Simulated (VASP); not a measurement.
```
PtSe2
1.0
    1.97709    -3.42442     0.00000
    1.97709     3.42442     0.00000
    0.00000     0.00000     5.76122
Pt Se
1 2
Direct
  0.00000   0.00000   0.00000
  0.33333   0.66667   0.24153
  0.66667   0.33333   0.75847
```

Calculation: vdW-DF2, VASP's PBE PAW potentials (set 64) (plane waves; VASP 6.6.1). Run with 520 eV cut-off, 7×7×4 Γ-centred mesh, Gaussian smearing of 0.050 eV, potentials Pt Se.

Problem. The ions and cell shape at fixed volume are relaxed. Which structure does the run end with?

Solution. 
```
PtSe2
1.0
    1.93769    -3.35617     0.00000
    1.93769     3.35617     0.00000
    0.00000     0.00000     5.99791
Pt Se
1 2
Cartesian
  0.00000   0.00000   0.00000
  1.93769   1.11873   1.37022
  1.93769  -1.11873   4.62769
```
Space group P-3m1 (164), at a tolerance of 0.03 Å.

Problem. How much energy does the relaxation gain?

Solution. The energy (σ→0) changes by -16.4 meV/atom, in 8 ionic steps.

The compound is PtSe2 in the 1T layered structure. This cell is one point of a volume scan, at 1.06 of the reference volume. Symmetry was kept, so distortions that lower it aren't found.
